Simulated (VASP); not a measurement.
YN (rock salt): the bulk modulus from VASP (plane waves, PAW) at several levels of theory. Static lattice, third-order Birch-Murnaghan fit over five volumes.

| level | bulk modulus (GPa) |
|---|---|
| LDA | 181 |
| PBE | 159 |
| PBEsol | 171 |
| RPBE | 150 |
| AM05 | 168 |
| PBE-D4 | 166 |
| optB88-vdW | 165 |
| rev-vdW-DF2 | 167 |
| revTPSS | 163 |
| SCAN | 170 |
| r2SCAN | 170 |
| r2SCAN+rVV10 | 173 |
| HSE06 | 172 |
| HSEsol | 181 |
| PBE0 | 173 |

The cell of the LDA run:

```
CELL_PARAMETERS angstrom
      0.00000     2.41101     2.41101
      2.41101     0.00000     2.41101
      2.41101     2.41101     0.00000
ATOMIC_POSITIONS crystal
  Y  0.00000 0.00000 0.00000
  N  0.50000 0.50000 0.50000
```

Only levels that ran to the end are used. Left out are those held back, those with too coarse a band path, GW runs whose mesh misses a band edge, hybrids' fits of cells that aren't cubic and levels without matching references; a question may draw on a part of the rest.

The compound is YN in the rock salt structure.
